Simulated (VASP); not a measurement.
# BiPdO3 (Pm-3m) in VASP: notebook

Runs on BiPdO3. Level: PBEsol. Tasks: single point, relaxation of cell and atoms.

All numbers are computed with VASP 6.6.1; they aren't measurements. Logs are shortened: lines on timing, memory, paths and dates and some standing lists are left out, and cuts for length are marked.

### 1 The cell of the first run

Symmetry: Pm-3m, No. 221, cubic system. The conventional cell has a = 3.965 Å, b = 3.965 Å, c = 3.965 Å, α = 90.00°, β = 90.00°, γ = 90.00°. Within 3.7 Å of Bi (site symmetry m-3m) lie 12 O at 2.80 Å and 8 Pd at 3.43 Å. Pd (site symmetry m-3m) has 6 O at 1.98 Å within 2.6 Å. O (site symmetry 4/mmm) has 2 Pd at 1.98 Å within 2.6 Å.

### 2 Single point, PBEsol

Input file INCAR:

```
PREC = Accurate ; ENCUT = 520
EDIFF = 1E-6 ; ISMEAR = -1
SIGMA = 0.02 ; LREAL = False
LASPH = True ; NELM = 60
ALGO = Normal ; ISIF = 2
LWAVE = False ; LCHARG = False
GGA = PS ; NBANDS = 30
```

Input file KPOINTS:

```
regular mesh
0
Gamma
  6 6 6
```

Input file POSCAR:

```
BiPdO3
1.0
    3.9649076212      0.0000000000      0.0000000000
    0.0000000000      3.9649076212      0.0000000000
    0.0000000000      0.0000000000      3.9649076212
Bi Pd O
1 1 3
Direct
    0.0000000000      0.0000000000      0.0000000000
    0.5000000000      0.5000000000      0.5000000000
    0.5000000000      0.5000000000      0.0000000000
    0.5000000000      0.0000000000      0.5000000000
    0.0000000000      0.5000000000      0.5000000000
```

Potentials or basis: VASP PAW PBE potentials, release 64 (Bi_d, Pd, O).

Run with:

```bash
$ cat potpaw_PBE.64/Bi_d/POTCAR potpaw_PBE.64/Pd/POTCAR potpaw_PBE.64/O/POTCAR > POTCAR
$ mpirun -np 1 vasp_std > vasp.out
```

OUTCAR:

```text
PREC = Accurate
   ENCUT = 520
   EDIFF = 1E-6
   ISMEAR = -1
   LREAL = False
   LASPH = True
   NELM = 60
   ISIF = 2
   GGA = PS

 ion  position               nearest neighbor table
   1  0.000  0.000  0.000-   3 2.80   4 2.80   5 2.80   4 2.80   5 2.80   3 2.80   5 2.80   5 2.80
                             3 2.80   4 2.80   4 2.80   3 2.80   2 3.43   2 3.43   2 3.43   2 3.43
   2  0.500  0.500  0.500-   3 1.98   4 1.98   5 1.98   3 1.98   4 1.98   5 1.98   1 3.43   1 3.43
                             1 3.43   1 3.43   1 3.43   1 3.43   1 3.43   1 3.43
   3  0.500  0.500  0.000-   2 1.98   2 1.98   1 2.80   1 2.80   1 2.80   1 2.80
   4  0.500  0.000  0.500-   2 1.98   2 1.98   1 2.80   1 2.80   1 2.80   1 2.80
   5  0.000  0.500  0.500-   2 1.98   2 1.98   1 2.80   1 2.80   1 2.80   1 2.80

  LATTYP: Found a simple cubic cell.
 ALAT       =     3.9649076212

  Lattice vectors:

 A1 = (   3.9649076212,   0.0000000000,   0.0000000000)
 A2 = (   0.0000000000,   3.9649076212,   0.0000000000)
 A3 = (   0.0000000000,   0.0000000000,   3.9649076212)

Analysis of symmetry for initial positions (statically):
=====================================================================
 Subroutine PRICEL returns:
 Original cell was already a primitive cell.

 Routine SETGRP: Setting up the symmetry group for a
 simple cubic supercell.

 Subroutine GETGRP returns: Found 48 space group operations
 (whereof 48 operations were pure point group operations)
 out of a pool of 48 trial point group operations.

The static configuration has the point symmetry O_h .

Analysis of symmetry for dynamics (positions and initial velocities):
=====================================================================
 Subroutine PRICEL returns:
 Original cell was already a primitive cell.

 Routine SETGRP: Setting up the symmetry group for a
 simple cubic supercell.

 Subroutine GETGRP returns: Found 48 space group operations
 (whereof 48 operations were pure point group operations)
 out of a pool of 48 trial point group operations.

The dynamic configuration has the point symmetry O_h .

 Subroutine INISYM returns: Found 48 space group operations
 (whereof 48 operations are pure point group operations),
 and found     1 'primitive' translations

----------------------------------------------------------------------------------------

                                     Primitive cell

  volume of cell :      62.3303
[... 90 lines left out ...]
   EDIFF  = 0.1E-05   stopping-criterion for ELM
   LREAL  =      F    real-space projection
   EDIFFG = 0.1E-04   stopping-criterion for IOM
   NSW    =      0    number of steps for IOM
   IBRION =     -1    ionic relax: 0-MD 1-quasi-New 2-CG
   NFREE  =      0    steps in history (QN), initial steepest desc. (CG)
   ISIF   =      2    stress and relaxation
   ISYM   =      2    0-nonsym 1-usesym 2-fastsym
   POTIM  = 0.5000    time-step for ionic-motion
   TEBEG  =    0.0;   TEEND  =   0.0 temperature during run
   PSTRESS=    0.0 pullay stress
   NELECT =      43.0000    total number of electrons
   NUPDOWN=      -1.0000    fix difference up-down
   EMIN   =  10.00;   EMAX   =-10.00  energy-range for DOS
   EFERMI =   0.00;   METHOD = LEGACY
   ISMEAR =    -1;   SIGMA  =   0.02  broadening in eV -4-tet -1-fermi 0-gaus
   EFERMI_NEDOS =   21; number of points for ismear=-14 and -15
   IALGO  =     38    algorithm
   IMIX   =      4    mixing-type and parameters
     AMIX     =   0.40;   BMIX     =  1.00
     AMIX_MAG =   1.60;   BMIX_MAG =  1.00
  volume/ion in A,a.u.               =      12.47        84.13
  Fermi-wavevector in a.u.,A,eV,Ry     =   1.446543  2.733569 28.469996  2.092486
  Thomas-Fermi vector in A             =   2.564599
   LORBIT       =      0    0 simple, 1 ext, 2 COOP (PROOUT), +10 PAW based schemes
   GGA     = PS    functional components
   LHFCALC =     F    Hartree Fock is set to
   AEXX    =    0.0000 exact exchange contribution
   IVDW    =     0    specifies the selected vdW correction
   LEPSILON=     F    determine dielectric tensor
   LRPA    =     F    only Hartree local field effects (RPA)
 non-spin polarized calculation
  energy-cutoff  :      520.00
  volume of cell :       62.33
 maximum number of plane-waves:      1743
 NGX is ok and might be reduce to    30
   NGX = 15   NGY = 15   NGZ = 15

 number of electron      42.9999995 magnetization

 Free energy of the ion-electron system (eV)
  ---------------------------------------------------
  ext. energy  EPLUGINS =         0.00000000
  ---------------------------------------------------
  free energy    TOTEN  =       -28.72485238 eV

  energy without entropy =      -28.72105779  energy(sigma->0) =      -28.72295509

 E-fermi :   8.5348     XC(G=0): -12.1108

 val. band max:        8.0269049559   @ k =   0.5000   0.5000   0.0000
 cond. band min:       8.5545705089   @ k =   0.5000   0.1667   0.1667
 fundamental gap:      0.5276655530
 Fermi energy:         8.5348181486

 k-point     1 :       0.0000    0.0000    0.0000
  band No.  band energies     occupation
      1     -15.7938      2.00000
      2     -15.7938      2.00000
      3     -15.7373      2.00000
      4     -15.7373      2.00000
      5     -15.7373      2.00000
      6     -11.5106      2.00000
[... 649 lines left out ...]
     29      16.8187      0.00000
     30      20.9799      0.00000

------------------------ aborting loop because EDIFF is reached ----------------------------------------

  FORCE on cell =-STRESS in cart. coord.  units (eV):
  Direction    XX          YY          ZZ          XY          YZ          ZX
  --------------------------------------------------------------------------------------
  -------------------------------------------------------------------------------------
  Total        0.0030787      0.0030787      0.0030787     -0.0000000     -0.0000000      0.0000000
  in kB        0.0791375      0.0791375      0.0791375     -0.0000000     -0.0000000      0.0000000
  external PRESSURE =       0.0791375 kB  Pullay stress =       0.0000000 kB

 VOLUME and BASIS-vectors are now :
 -----------------------------------------------------------------------------
  energy-cutoff  :      520.00
  volume of cell :       62.33
      direct lattice vectors                 reciprocal lattice vectors
     3.964907621  0.000000000  0.000000000     0.252212686  0.000000000  0.000000000
     0.000000000  3.964907621  0.000000000     0.000000000  0.252212686  0.000000000
     0.000000000  0.000000000  3.964907621     0.000000000  0.000000000  0.252212686

 POSITION                                       TOTAL-FORCE (eV/Angst)
 -----------------------------------------------------------------------------------
      0.00000      0.00000      0.00000         0.000000      0.000000      0.000000
      1.98245      1.98245      1.98245         0.000000      0.000000      0.000000
      1.98245      1.98245      0.00000         0.000000      0.000000      0.000000
      1.98245      0.00000      1.98245         0.000000      0.000000      0.000000
      0.00000      1.98245      1.98245         0.000000      0.000000      0.000000
 -----------------------------------------------------------------------------------
    total drift:                                0.000000      0.000000     -0.000000

  FREE ENERGIE OF THE ION-ELECTRON SYSTEM (eV)
  ---------------------------------------------------
  free  energy   TOTEN  =       -28.7248523792 eV

  energy  without entropy=      -28.7210577947  energy(sigma->0) =      -28.72295509
```

stdout:

```text
POSCAR found type information on POSCAR BiPdO
 POSCAR found :  3 types and       5 ions
 scaLAPACK will be used
 -----------------------------------------------------------------------------
|                                                                             |
|                                                                             |
|     You enforced a specific xc type in the INCAR file but a different       |
|     I HOPE YOU KNOW WHAT YOU ARE DOING!                                     |
|                                                                             |
 -----------------------------------------------------------------------------

 LDA part: xc-table for (Slater+PW92), standard interpolation
 POSCAR, INCAR and KPOINTS ok, starting setup
 FFT: planning ... GRIDC
 FFT: planning ... GRID_SOFT
 FFT: planning ... GRID
 WAVECAR not read
 entering main loop
```

Run time: 33 s. Hardware: 1 thread of Intel Xeon Platinum 8375C at 2.90GHz (Ice Lake), shared host; peak memory 0.19 GiB.

Results:

```yaml
Free_energy: -28.7249 eV
Pressure: 0.0 GPa
```

Levels at points of the mesh, in eV from the Fermi level:
```
           k point  band 19  band 20  band 21  band 22  band 23  band 24
(0.00, 0.00, 0.00)    -3.19    -3.19    -3.19    -1.93    -1.93     3.52
(0.50, 0.00, 0.00)    -2.68    -1.93    -1.32    -1.32    -0.83     1.26
(0.50, 0.50, 0.00)    -1.10    -1.10    -0.60    -0.51     0.90     1.76
(0.50, 0.50, 0.50)    -1.62    -1.62    -1.62     3.29     3.29     3.29
```

Caveat: the PAW data sets were made with another functional, which shifts forces and pressure a little; spin-orbit coupling is left out, which moves the levels of the heavy elements; an odd number of electrons without spin polarisation forces a metal; a magnetic or distorted state may lie lower.

### 3 Relaxation of cell and atoms, PBEsol

This run uses another cell than the first one, of 17.80 Å³/atom, 1.428 times its volume.

Input file INCAR:

```
SYSTEM = BiPdO3
  PREC = Accurate
  ENCUT = 600
  EDIFF = 1E-6
  ISMEAR = -1
  SIGMA = 0.02
  LREAL = .FALSE.
  LASPH = .TRUE.
  NELM = 60
  ALGO = Normal
  ISIF = 3
  LWAVE = .FALSE.
  LCHARG = .FALSE.
  GGA = PS
  IBRION = 2
  NSW = 100
  EDIFFG = -0.01
```

Input file KPOINTS:

```
regular mesh
0
G
  6 6 6
  0 0 0
```

Changes to POSCAR since step 2:

```diff
@@ -2,5 +2,5 @@
 1.0
-    3.9649076212      0.0000000000      0.0000000000
-    0.0000000000      3.9649076212      0.0000000000
-    0.0000000000      0.0000000000      3.9649076212
+    4.4649000000      0.0000000000      0.0000000000
+    0.0000000000      4.4649000000      0.0000000000
+    0.0000000000      0.0000000000      4.4649000000
 Bi Pd O
```

Potentials or basis: VASP PAW PBE potentials, release 64 (Bi_d, Pd, O).

Run with:

```bash
$ cat potpaw_PBE.64/Bi_d/POTCAR potpaw_PBE.64/Pd/POTCAR potpaw_PBE.64/O/POTCAR > POTCAR
$ mpirun -np 1 vasp_std > vasp.out
```

Wall time 3 min (1 thread of Intel Xeon Platinum 8375C at 2.90GHz (Ice Lake), shared host); peak memory 0.25 GiB.

It converged, with:

```yaml
Free_energy: -28.7726 eV
Relaxed_volume: 12.47 Å³/atom
Relaxed_cell: a = 3.965 Å, b = 3.965 Å, c = 3.965 Å, α = 90.00°, β = 90.00°, γ = 90.00°
Space_group_after_relaxing_to_0.05_Å: Pm-3m (No. 221)
Energy_gained_by_relaxing: 662.1 meV/atom
Ionic_steps: 6
Pressure_after_relaxing: 0.0 GPa
```

Step by step:
```
step  energy change (eV)  largest force (eV/Å)  pressure (GPa)  volume (Å³)
   1              0.0000                0.0000          -27.86        89.01
   2             -2.6391                0.0000           32.28        54.79
   3             -3.3101                0.0000           -0.66        62.56
   4             -3.3100                0.0000            0.75        62.10
   5             -3.3100                0.0000           -0.72        62.59
   6             -3.3106                0.0000            0.03        62.33
```

Final structure:
```yaml
crystal:
  lattice:
    - [3.96493, 0.00000, 0.00000]
    - [0.00000, 3.96493, 0.00000]
    - [0.00000, 0.00000, 3.96493]
  atoms:
    - { symbol: Bi, position: [0.00000, 0.00000, 0.00000] }
    - { symbol: Pd, position: [0.50000, 0.50000, 0.50000] }
    - { symbol: O, position: [0.50000, 0.50000, 0.00000] }
    - { symbol: O, position: [0.50000, 0.00000, 0.50000] }
    - { symbol: O, position: [0.00000, 0.50000, 0.50000] }
```

Levels at points of the mesh, in eV from the Fermi level:
```
           k point  band 17  band 18  band 19  band 20  band 21  band 22  band 23  band 24  band 25
(0.00, 0.00, 0.00)    -3.30    -3.30    -3.20    -3.20    -3.20    -1.93    -1.93     3.52     3.52
(0.50, 0.00, 0.00)    -2.98    -2.98    -2.68    -1.93    -1.32    -1.32    -0.83     1.26     2.37
(0.50, 0.50, 0.00)    -4.58    -2.15    -1.11    -1.11    -0.60    -0.51     0.90     1.76     1.76
(0.50, 0.50, 0.50)    -2.18    -2.18    -1.62    -1.62    -1.62     3.29     3.29     3.29     3.65
```

Caveat: the volume moved by over 15 % at a fixed basis, so the end points are rough; the PAW data sets were made with another functional, which shifts forces and pressure a little; spin-orbit coupling is left out, which moves the levels of the heavy elements; an odd number of electrons without spin polarisation forces a metal; a magnetic or distorted state may lie lower.
